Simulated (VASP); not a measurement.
These are PBEsol GGA, VASP's PBE PAW potentials (set 64) (plane waves; VASP 6.6.1) values and carry that method's errors.

VASP input:

KPOINTS:
```
Automatic mesh
0
Gamma
9 9 9
0 0 0
```

POSCAR:
```
CdS
1.0
  0.0000000000   2.9178184688   2.9178184688
  2.9178184688   0.0000000000   2.9178184688
  2.9178184688   2.9178184688   0.0000000000
Cd S
1 1
direct
  0.0000000000   0.0000000000   0.0000000000
  0.7500000000   0.7500000000   0.7500000000
```

### INCAR
```
ALGO = Fast
EDIFF = 1E-5
EDIFFG = -0.03
ENCUT = 400
GGA = PS
IBRION = 2
ISIF = 2
ISMEAR = 0
LASPH = .TRUE.
LCHARG = .FALSE.
LMAXMIX = 4
LREAL = .FALSE.
LWAVE = .FALSE.
NELM = 100
NELMIN = 4
NSW = 20
PREC = Normal
SIGMA = 0.05
SYSTEM = CdS
```

POTCAR, in this order: Cd S (PBE.64 set). Program: vasp_std.

What VASP printed:

OUTCAR:
```
 ion  position               nearest neighbor table
   1  0.000  0.000  0.000-   2 2.53   2 2.53   2 2.53   2 2.53
   2  0.750  0.750  0.750-   1 2.53   1 2.53   1 2.53   1 2.53
  LATTYP: Found a face centered cubic cell.
 ALAT       =     5.8356369376
 Subroutine PRICEL returns:
 Original cell was already a primitive cell.
 Subroutine GETGRP returns: Found 24 space group operations
The static configuration has the point symmetry T_d .
The dynamic configuration has the point symmetry T_d .
 Subroutine INISYM returns: Found 24 space group operations
 Subroutine IBZKPT returns following result:
 Found     35 irreducible k-points:

 Following reciprocal coordinates:
            Coordinates               Weight
  0.000000  0.000000  0.000000      1.000000
  0.111111  0.000000  0.000000      8.000000
  0.222222  0.000000  0.000000      8.000000
  0.333333  0.000000  0.000000      8.000000
  0.444444  0.000000  0.000000      8.000000
  0.111111  0.111111  0.000000      6.000000
  0.222222  0.111111  0.000000     24.000000
  0.333333  0.111111  0.000000     24.000000
  0.444444  0.111111  0.000000     24.000000
 -0.444444  0.111111  0.000000     24.000000
 -0.333333  0.111111  0.000000     24.000000
 -0.222222  0.111111  0.000000     24.000000
 -0.111111  0.111111  0.000000     12.000000
  0.222222  0.222222  0.000000      6.000000
  0.333333  0.222222  0.000000     24.000000
  0.444444  0.222222  0.000000     24.000000
 -0.444444  0.222222  0.000000     24.000000
 -0.333333  0.222222  0.000000     24.000000
 -0.222222  0.222222  0.000000     12.000000
  0.333333  0.333333  0.000000      6.000000
  0.444444  0.333333  0.000000     24.000000
 -0.444444  0.333333  0.000000     24.000000
 -0.333333  0.333333  0.000000     12.000000
  0.444444  0.444444  0.000000      6.000000
 -0.444444  0.444444  0.000000     12.000000
  0.333333  0.222222  0.111111     24.000000
  0.444444  0.222222  0.111111     48.000000
 -0.444444  0.222222  0.111111     48.000000
  0.444444  0.333333  0.111111     24.000000
 -0.444444  0.333333  0.111111     48.000000
 -0.333333  0.333333  0.111111     48.000000
 -0.222222  0.333333  0.111111     24.000000
 -0.444444  0.444444  0.111111     24.000000
 -0.333333  0.444444  0.111111     24.000000
 -0.333333  0.444444  0.222222     24.000000
   k-points           NKPTS =     35   k-points in BZ     NKDIM =     35   number of bands    NBANDS=     13
   number of dos      NEDOS =    301   number of ions     NIONS =      2
   total plane-waves  NPLWV =   8000
   dimension x,y,z NGX =    20 NGY =   20 NGZ =   20
   dimension x,y,z NGXF=    40 NGYF=   40 NGZF=   40
   ions per type =               1   1
   PREC   = normal    normal or accurate (medium, high low for compatibility)
   ISTART =      0    job   : 0-new  1-cont  2-samecut
   ICHARG =      2    charge: 1-file 2-atom 10-const
   ISPIN  =      1    spin polarized calculation?
   LNONCOLLINEAR =      F non collinear calculations
   LSORBIT =      F    spin-orbit coupling
   INIWAV =      1    electr: 0-lowe 1-rand  2-diag
   ENCUT  =  400.0 eV  29.40 Ry    5.42 a.u.   6.73  6.73  6.73*2*pi/ulx,y,z
   NELM   =    100;   NELMIN=  4; NELMDL= -5     # of ELM steps
   EDIFF  = 0.1E-04   stopping-criterion for ELM
   LREAL  =      F    real-space projection
   NLSPLINE    = F    spline interpolate recip. space projectors
   LMAXMIX     =    4 max onsite mixed and CHGCAR
   VOSKOWN=      0    Vosko Wilk Nusair interpolation
   EDIFFG = -.3E-01   stopping-criterion for IOM
   NSW    =     20    number of steps for IOM
   NBLOCK =      1;   KBLOCK =     20    inner block; outer block
   IBRION =      2    ionic relax: 0-MD 1-quasi-New 2-CG
...
```

**OSZICAR**
```
       N       E                     dE             d eps       ncg     rms          rms(c)
DAV:   1     0.967876080457E+02    0.96788E+02   -0.80248E+03   926   0.102E+03
DAV:   2    -0.328705776998E+01   -0.10007E+03   -0.95971E+02  1105   0.279E+02
DAV:   3    -0.728431942771E+01   -0.39973E+01   -0.39887E+01  1055   0.578E+01
DAV:   4    -0.731224456120E+01   -0.27925E-01   -0.27922E-01  1055   0.479E+00
DAV:   5    -0.731263466585E+01   -0.39010E-03   -0.39010E-03  1080   0.545E-01    0.810E+00
RMM:   6    -0.683627050213E+01    0.47636E+00   -0.90672E-01   910   0.714E+00    0.660E+00
RMM:   7    -0.681583587495E+01    0.20435E-01   -0.20462E-01   910   0.282E+00    0.269E+00
RMM:   8    -0.681215264598E+01    0.36832E-02   -0.14128E-02   910   0.104E+00    0.890E-01
RMM:   9    -0.681223599110E+01   -0.83345E-04   -0.31611E-03   910   0.507E-01    0.195E-01
RMM:  10    -0.681225833801E+01   -0.22347E-04   -0.72141E-04   910   0.240E-01    0.113E-01
RMM:  11    -0.681230702499E+01   -0.48687E-04   -0.22727E-04   910   0.160E-01    0.790E-02
RMM:  12    -0.681229393036E+01    0.13095E-04   -0.51588E-05   792   0.645E-02    0.871E-03
RMM:  13    -0.681229441782E+01   -0.48746E-06   -0.12108E-05   588   0.318E-02
   1 F= -.68122944E+01 E0= -.68122944E+01  d E =-.681229E+01
```

### OUTCAR
```
------------------------ aborting loop because EDIFF is reached ----------------------------------------
  FORCE on cell =-STRESS in cart. coord.  units (eV):
  Direction    XX          YY          ZZ          XY          YZ          ZX
  --------------------------------------------------------------------------------------
  Total       -0.1115839     -0.1115839     -0.1115839      0.0000000     -0.0000000      0.0000000
  in kB       -3.5983831     -3.5983831     -3.5983831      0.0000000     -0.0000000      0.0000000
  external PRESSURE =      -3.5983831 kB  Pullay stress =       0.0000000 kB
  volume of cell :       49.68
      direct lattice vectors                 reciprocal lattice vectors
     0.000000000  2.917818469  2.917818469    -0.171360900  0.171360900  0.171360900
     2.917818469  0.000000000  2.917818469     0.171360900 -0.171360900  0.171360900
     2.917818469  2.917818469  0.000000000     0.171360900  0.171360900 -0.171360900
  FREE ENERGIE OF THE ION-ELECTRON SYSTEM (eV)
  ---------------------------------------------------
  free  energy   TOTEN  =        -6.8122944178 eV

  energy  without entropy=       -6.8122944178  energy(sigma->0) =       -6.81229442

 reached required accuracy - stopping structural energy minimisation
```
(Selected blocks of OUTCAR.)

The compound is CdS in the zinc blende structure, a metastable form; wurtzite is the usual one. It was relaxed first.
